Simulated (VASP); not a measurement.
All values below come from SCAN meta-GGA, VASP's PBE PAW potentials (set 64) (plane waves; VASP).

VASP input:

INCAR:
```
LMAXMIX=4   ! l cut-off of mixed one-centre charges
SYSTEM=Mg2Sn
NELM=100
EDIFF=1E-7
SIGMA=0.05   ! width (eV)
LCHARG=.False.
METAGGA=SCAN
ISMEAR=0   ! Gaussian
LMIXTAU=.True.
LWAVE=.False.
LREAL=.False.   ! projection in real space or not
ISIF=2   ! forces and stress, cell fixed
LASPH=.True.
PREC=Accurate
ENCUT=520   ! plane-wave cut-off (eV)
ALGO=Normal
```

**KPOINTS**
```
K-points
0
G
6 6 6
0 0 0
```

POSCAR:
```
Mg2Sn
1
    0.0000000000     3.4309822870     3.4309822870
    3.4309822870     0.0000000000     3.4309822870
    3.4309822870     3.4309822870     0.0000000000
Mg Sn
2 1
Direct
  0.2500000000   0.2500000000   0.2500000000
  0.7500000000   0.7500000000   0.7500000000
  0.0000000000   0.0000000000   0.0000000000
```

POTCAR, in this order: Mg Sn_d (PBE.64 set). Program: vasp_std.

Unless said otherwise, spin-orbit coupling is left out, though it shifts the bands of the heavy elements here.

### Question
What does the run give for the energy per atom (σ→0), pressure, band gap (on the k-mesh)?

### Answer

| Item | Value |
|---|---|
| energy per atom (σ→0) | -15.498 eV/atom |
| band gap (on the k-mesh) | none (metal, semimetal or under 0.01 eV) |
| pressure | -2.28 GPa |

### OSZICAR
```
...
DAV:  36    -0.464956253507E+02   -0.80499E-05   -0.17096E-05   431   0.550E-02    0.103E-02
DAV:  37    -0.464956199032E+02    0.54475E-05   -0.46061E-06   426   0.323E-02    0.709E-03
DAV:  38    -0.464956146017E+02    0.53016E-05   -0.31815E-06   426   0.226E-02    0.330E-03
DAV:  39    -0.464956062493E+02    0.83524E-05   -0.26476E-06   426   0.245E-02    0.958E-04
DAV:  40    -0.464956103042E+02   -0.40549E-05   -0.60158E-07   421   0.868E-03    0.623E-04
DAV:  41    -0.464956099647E+02    0.33942E-06   -0.34389E-07   471   0.646E-03    0.516E-04
DAV:  42    -0.464956100220E+02   -0.57224E-07   -0.13053E-07   301   0.537E-03
   1 F= -.46495610E+02 E0= -.46495269E+02  d E =-.681226E-03
```

The compound is Mg2Sn in the antifluorite structure. This cell is one point of a volume scan, at 1.06 of the reference volume.
